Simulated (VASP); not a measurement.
KTaGa3:

```xyz
5
Lattice="4.4847 0.0000 0.0000 0.0000 4.4847 0.0000 0.0000 0.0000 4.4847" Properties=species:S:1:pos:R:3 pbc="T T T"
K     0.0000    0.0000    0.0000
Ta    2.2423    2.2423    2.2423
Ga    2.2423    2.2423    0.0000
Ga    0.0000    2.2423    2.2423
Ga    2.2423    0.0000    2.2423
```

The cell was built by a generator and needn't be a form met in nature.

Base run:

```yaml
Program: VASP 6.6.1
Functional: PBE
Potentials_or_basis: VASP PAW PBE potentials, release 64 (K_sv, Ta_pv, Ga_d)
Cutoff: 520 eV
k_mesh: 4 × 4 × 4
Occupations: gaussian, width 0.018 eV
Spin: non-collinear spin, zero start, spin-orbit coupling
Starting_moments: "[[0.0, 0.0, 0.0], [0.0, 0.0, 0.0], [0.0, 0.0, 0.0], [0.0, 0.0, 0.0], [0.0, 0.0, 0.0]] μB"
```

Its results: pressure 44.7 GPa.

The run is repeated on the same cell with these changes: spin from non-collinear spin, zero start, spin-orbit coupling to no spin polarisation; further incar settings from ALGO = Normal; EDIFF = 1e-06; NBANDS = 74 to ALGO = Normal; EDIFF = 1e-07; NBANDS = 38. What comes out?

Pressure 45.1 GPa.

Caveats: the pressure on the cell as given is tens of GPa.

Wall times with 5 atoms in the input: PBE single point, 27 s; PBE single point with spin-orbit coupling, 2.2 min. They ran on one MPI rank of Intel Xeon 6975P-C (Granite Rapids). Launch command of the longer: `mpirun -np 1 vasp_ncl > vasp.out`. The times give a sense of scale, and aren't a controlled comparison. The hosts were shared, so the times are rough.
